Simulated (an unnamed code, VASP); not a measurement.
# Cross-check of ZrS2 (1T-ZrS2 3 layers, AB) between VASP and the unnamed code, part 2 of 2

One calculation is typed for both programs; each brings its own data sets. How far apart do they land? The structure shown is the start of the unnamed-code relaxation below; VASP solves that cell, so the two are compared at the walk's first step.

VASP 6.6.1 and the unnamed code.

So far: The starting structure; the unnamed code: relaxation, PBE with D3(BJ).

## 3. VASP: single point, PBE with D3(BJ), start cell

Level of this step: PBE with D3(BJ); plane waves and PAW (S, Zr_sv) (VASP).

The same cell, functional, mesh and smearing now go to VASP, with its own data sets.

Lines of VASP's logs that name or quote its potential files are left out.

Contents of INCAR:

```
SYSTEM = ZrS2
PREC = Accurate
ENCUT = 400
EDIFF = 1E-06
NELM = 120
ISMEAR = -1
SIGMA = 0.05
LREAL = .FALSE.
ALGO = Normal
GGA = PE
IVDW = 12
NBANDS = 45
LASPH = .TRUE.
LORBIT = 11
LWAVE = .FALSE.
LCHARG = .FALSE.
ISIF = 2
LDIPOL = .TRUE.
IDIPOL = 3
DIPOL = 0.5 0.5 0.5
LVHAR = .TRUE.
GGA_COMPAT = .FALSE.
EFERMI = MIDGAP
NELMDL = -8
KPAR = 2
```

Contents of POSCAR:

```
ZrS2
1.0
    3.6800000000      0.0000000000      0.0000000000
   -1.8400000000      3.1869730000      0.0000000000
    0.0000000000      0.0000000000     61.9524120000
S Zr
6 3
Direct
    0.6666666144      0.3333332287      0.3752880517
    0.3333333856      0.6666667713      0.4261465074
    0.0000000000      0.0000000000      0.4745707722
    0.6666666144      0.3333332287      0.5254292278
    0.6666666144      0.3333332287      0.5738534926
    0.3333333856      0.6666667713      0.6247119483
    0.0000000000      0.0000000000      0.4007172796
    0.3333333856      0.6666667713      0.5000000000
    0.0000000000      0.0000000000      0.5992827204
```

Contents of KPOINTS:

```
Automatic mesh
0
Gamma
12 12 1
0 0 0
```

The projector-augmented-wave data sets are S and Zr_sv (PBE family, release 64).

Command:

```console
> mpirun -np 2 vasp_std
```

Numbers of over 12 decimals in the logs are rounded to 6 here.

What it wrote:

```text
[banner, memory and clock lines left out]
running    2 mpi-ranks, on    1 nodes
 distrk:  each k-point on    1 cores,    2 groups
 distr:  one band on    1 cores,    1 groups

 POSCAR found type information on POSCAR S Zr
 POSCAR found :  2 types and       9 ions
 LDA part: xc-table for (Slater+PW92), standard interpolation
|                                                                             |
|           W    W    AA    RRRRR   N    N  II  N    N   GGGG   !!!           |
|           W    W   A  A   R    R  NN   N  II  NN   N  G    G  !!!           |
|           W    W  A    A  R    R  N N  N  II  N N  N  G       !!!           |
|           W WW W  AAAAAA  RRRRR   N  N N  II  N  N N  G  GGG   !            |
|           WW  WW  A    A  R   R   N   NN  II  N   NN  G    G                |
|           W    W  A    A  R    R  N    N  II  N    N   GGGG   !!!           |
|                                                                             |
|     One of the lattice vectors is very long (>50 A), but AMIN is rather     |
|     large. This can spoil convergence since charge sloshing might occur     |
|     along the long lattice vector. If problems with convergence are         |
|     observed, try to decrease AMIN to a smaller value (e.g. 0.01).          |
|     Note: This warning only applies if the self-consistency cycle is        |
|     used.                                                                   |
|                                                                             |

 POSCAR, INCAR and KPOINTS ok, starting setup
 FFT: planning ... GRIDC
 FFT: planning ... GRID_SOFT
 FFT: planning ... GRID
 WAVECAR not read
 entering main loop
       N       E                     dE             d eps       ncg     rms          rms(c)
DAV:   1     0.550307279988E+03    0.55031E+03   -0.27616E+04  2198   0.101E+03
DAV:   2     0.791890343251E+01   -0.54239E+03   -0.53352E+03  2378   0.268E+02
DAV:   3    -0.655334930127E+02   -0.73452E+02   -0.72845E+02  2258   0.868E+01
DAV:   4    -0.704106993712E+02   -0.48772E+01   -0.48636E+01  2908   0.230E+01
DAV:   5    -0.705938713820E+02   -0.18317E+00   -0.18311E+00  2655   0.369E+00
DAV:   6    -0.705974904026E+02   -0.36190E-02   -0.36186E-02  2636   0.572E-01
DAV:   7    -0.705976801229E+02   -0.18972E-03   -0.18972E-03  2663   0.116E-01
DAV:   8    -0.705976877103E+02   -0.75875E-05   -0.75872E-05  2676   0.227E-02    0.236E+01
DAV:   9    -0.637830132316E+02    0.68147E+01   -0.27670E+01  1900   0.182E+01    0.131E+01
DAV:  10    -0.636353075122E+02    0.14771E+00   -0.29063E+00  2499   0.585E+00    0.489E+00
DAV:  11    -0.636597124924E+02   -0.24405E-01   -0.37587E-01  2200   0.227E+00    0.174E+00
DAV:  12    -0.636639532169E+02   -0.42407E-02   -0.37085E-02  2349   0.848E-01    0.103E+00
DAV:  13    -0.636644813394E+02   -0.52812E-03   -0.87148E-03  2366   0.474E-01    0.275E-01
DAV:  14    -0.636642037962E+02    0.27754E-03   -0.10925E-03  2227   0.127E-01    0.115E-01
[...]
DAV:  23    -0.636645135055E+02   -0.19318E-04   -0.99008E-07  1280   0.212E-03    0.171E-03
DAV:  24    -0.636645275943E+02   -0.14089E-04   -0.17877E-07  1027   0.118E-03    0.125E-03
DAV:  25    -0.636645451188E+02   -0.17524E-04   -0.30910E-07  1075   0.137E-03    0.994E-04
DAV:  26    -0.636645471797E+02   -0.20610E-05   -0.59435E-08   945   0.712E-04    0.828E-04
DAV:  27    -0.636645487941E+02   -0.16144E-05   -0.18868E-08   855   0.431E-04    0.569E-04
DAV:  28    -0.636645525576E+02   -0.37635E-05   -0.47693E-08   885   0.512E-04    0.373E-04
DAV:  29    -0.636645539314E+02   -0.13738E-05   -0.21569E-08   865   0.346E-04    0.256E-04
DAV:  30    -0.636645547809E+02   -0.84950E-06   -0.13218E-08   855   0.293E-04
   1 F= -.66311141E+02 E0= -.66311084E+02  d E =-.114079E-03
```

OUTCAR, selected parts (step 3):

```text
ion  position               nearest neighbor table
   1  0.667  0.333  0.375-   7 2.64   7 2.64   7 2.64
   2  0.333  0.667  0.426-   7 2.64   7 2.64   7 2.64
   3  0.000  0.000  0.475-   8 2.64   8 2.64   8 2.64
   4  0.667  0.333  0.525-   8 2.64   8 2.65   8 2.65
   5  0.667  0.333  0.574-   9 2.64   9 2.64   9 2.64
   6  0.333  0.667  0.625-   9 2.64   9 2.64   9 2.64
   7  0.000  0.000  0.401-   2 2.64   2 2.64   1 2.64   1 2.64   2 2.64   1 2.64
   8  0.333  0.667  0.500-   4 2.64   3 2.64   3 2.64   3 2.64   4 2.65   4 2.65
   9  0.000  0.000  0.599-   5 2.64   5 2.64   6 2.64   6 2.64   5 2.64   6 2.64

  LATTYP: Found a hexagonal cell.
 ALAT       =     3.6800000000
 C/A-ratio  =    16.8348945652

 Subroutine GETGRP returns: Found  6 space group operations
 (whereof  6 operations were pure point group operations)

The static configuration has the point symmetry C_3v.

 Found     19 irreducible k-points:

   k-points           NKPTS =     19   k-points in BZ     NKDIM =     19   number of bands    NBANDS=     45

   dimension x,y,z NGX =    24 NGY =   24 NGZ =  420
   dimension x,y,z NGXF=    48 NGYF=   48 NGZF=  840

   ENCUT  =  400.0 eV  29.40 Ry    5.42 a.u.   6.00  6.00101.03*2*pi/ulx,y,z

   NELECT =      72.0000    total number of electrons

 k-points in reciprocal lattice and weights: Automatic mesh
   0.00000000  0.00000000  0.00000000       0.007
   0.08333333 -0.00000000  0.00000000       0.042
   0.16666667 -0.00000000  0.00000000       0.042
   0.25000000 -0.00000000  0.00000000       0.042
   0.33333333 -0.00000000  0.00000000       0.042
   0.41666667 -0.00000000  0.00000000       0.042
   0.50000000 -0.00000000  0.00000000       0.021
   0.08333333  0.08333333  0.00000000       0.042
   0.16666667  0.08333333  0.00000000       0.083
[...]
0.33333333  0.25000000  0.00000000       0.083
   0.33333333  0.33333333  0.00000000       0.014

 dipolmoment           0.000000      0.000000     -0.000247 electrons x Angstroem

 average (electrostatic) potential at core
       1 -93.6606       2 -93.6817       3 -93.6933       4 -93.7886       5 -93.7883
       6 -93.6724       7 -87.4858       8 -87.4951       9 -87.4991

 E-fermi :  -2.9210

 k-point     1 :       0.0000    0.0000    0.0000
  band No.  band energies     occupation
    ...
     32      -3.4082      1.99988
     33      -3.2766      1.99837
     34      -3.2766      1.99837
     35      -3.2253      1.99546
     36      -3.2253      1.99546
     37      -1.6682      0.00000
     38      -1.6682      0.00000
     39      -1.6651      0.00000
     40      -1.6651      0.00000
     41      -1.6375      0.00000
    ...

 k-point     2 :       0.0833   -0.0000    0.0000
  band No.  band energies     occupation
    ...
     32      -3.6742      2.00000
     33      -3.5803      2.00000
     34      -3.4593      1.99996
     35      -3.4056      1.99988
     36      -3.3936      1.99984
     37      -1.6650      0.00000
     38      -1.6348      0.00000
     39      -1.6040      0.00000
     40      -1.4725      0.00000
     41      -1.4486      0.00000
    ...

 k-point     3 :       0.1667   -0.0000    0.0000
  band No.  band energies     occupation
    ...
     32      -3.9022      2.00000
     33      -3.8449      2.00000
     34      -3.7918      2.00000
     35      -3.7340      2.00000
     36      -3.3563      1.99967
     37      -1.8417      0.00000
     38      -1.7683      0.00000
     39      -1.7107      0.00000
     40      -1.0713      0.00000
     41      -1.0303      0.00000
    ...

 Edisp (eV)   -2.64659

  Total      -8.52319    -8.52319   -12.37951    -0.00000     0.00000     0.00000
  in kB     -18.79439   -18.79439   -27.29793    -0.00000     0.00000     0.00000
  external pressure =      -21.63 kB  Pullay stress =        0.00 kB

  energy-cutoff  :      400.00
  volume of cell :      726.58
      direct lattice vectors                 reciprocal lattice vectors
     3.680000000  0.000000000  0.000000000     0.271739130  0.156888684  0.000000000
    -1.840000000  3.186973000  0.000000000     0.000000000  0.313777368  0.000000000
     0.000000000  0.000000000 61.952412000     0.000000000  0.000000000  0.016141422

 POSITION                                       TOTAL-FORCE (eV/Angst)
 -----------------------------------------------------------------------------------
      1.84000      1.06232     23.25000         0.000000     -0.000000      1.358047
     -0.00000      2.12465     26.40080         0.000000      0.000000     -1.359937
      0.00000      0.00000     29.40080        -0.000000     -0.000000      1.358810
      1.84000      1.06232     32.55161        -0.000000     -0.000000     -1.619928
      1.84000      1.06232     35.55161        -0.000000     -0.000000      1.610780
     -0.00000      2.12465     38.70241         0.000000     -0.000000     -1.345985
      0.00000      0.00000     24.82540        -0.000000     -0.000000      0.029022
     -0.00000      2.12465     30.97621         0.000000      0.000000     -0.015983
      0.00000      0.00000     37.12701        -0.000000     -0.000000     -0.014827
 -----------------------------------------------------------------------------------
    total drift:                                0.000000     -0.000401      0.000006

  FREE ENERGIE OF THE ION-ELECTRON SYSTEM (eV)
  ---------------------------------------------------
  free  energy   TOTEN  =       -66.3111414355 eV

  energy  without entropy=      -66.3110273563  energy(sigma->0) =      -66.31108440

 vacuum level on the upper side and lower side of the slab         3.120         3.124

 total charge
# of ion       s       p       d       tot
------------------------------------------
    1        1.348   2.362   0.000   3.710
    2        1.350   2.361   0.000   3.711
    3        1.350   2.360   0.000   3.710
    4        1.352   2.359   0.000   3.711
    5        1.352   2.360   0.000   3.711
    6        1.348   2.361   0.000   3.709
    7        2.163   6.008   1.361   9.532
    8        2.162   6.007   1.369   9.537
    9        2.162   6.007   1.367   9.535
--------------------------------------------------
tot         14.585  32.184   4.097  50.866

[... 3 further parts left out ...]
```

## 4. Differences

Known differences besides the potentials themselves: the unnamed code cuts the interaction across the vacuum, VASP repeats the sheet with a dipole correction (LDIPOL); the cutoff is 420 eV in the unnamed code and 400 eV in VASP. Total energies have different zeros and are not compared.

Forces (eV/Å; atoms numbered as in POSCAR):

| atom | unnamed code x, y, z | VASP x, y, z |
| --- | --- | --- |
| S1 | 0.000, 0.000, 1.365 | 0.000, 0.000, 1.358 |
| S2 | 0.000, 0.000, -1.366 | 0.000, 0.000, -1.360 |
| S3 | 0.000, 0.000, 1.365 | 0.000, 0.000, 1.359 |
| S4 | 0.000, 0.000, -1.622 | 0.000, 0.000, -1.620 |
| S5 | 0.000, 0.000, 1.613 | 0.000, 0.000, 1.611 |
| S6 | 0.000, 0.000, -1.353 | 0.000, 0.000, -1.346 |
| Zr7 | 0.000, 0.000, 0.029 | 0.000, 0.000, 0.029 |
| Zr8 | 0.000, 0.000, -0.016 | 0.000, 0.000, -0.016 |
| Zr9 | 0.000, 0.000, -0.015 | 0.000, 0.000, -0.015 |

The forces differ by 2.6 meV/Å r.m.s., which is 0.4 % of the r.m.s. force of 0.682 eV/Å (both taken over all components). Where the cell holds vacuum, a pressure given here is an average over it and none of the material.

## 5. Summary of results

- r.m.s. force difference (single point, PBE with D3(BJ), start cell): 0.39 % of the r.m.s. force

The r.m.s. force difference is 0.39 % of the r.m.s. force (single point, PBE with D3(BJ), start cell), within the 3 % picked in this series as the mark of a large difference. Such differences can come from data sets, numerical settings and the points named under the comparisons, not from the functional's error against experiment.

[Lines on the potential files, build, host, timing and source positions are cut from VASP's logs without a mark.]

[Logs are printed without paths, hosts, clocks, repeated set-up lines and the standing remarks that a program may print on its own settings, such as how far it seeks lower states.]

[Hosts, paths, dates, database ids (printed as entryN), source tags and the programs' standing remarks are cut or masked in the printed files.]

[VASP runs that did not converge can be left out without a line of their own.]
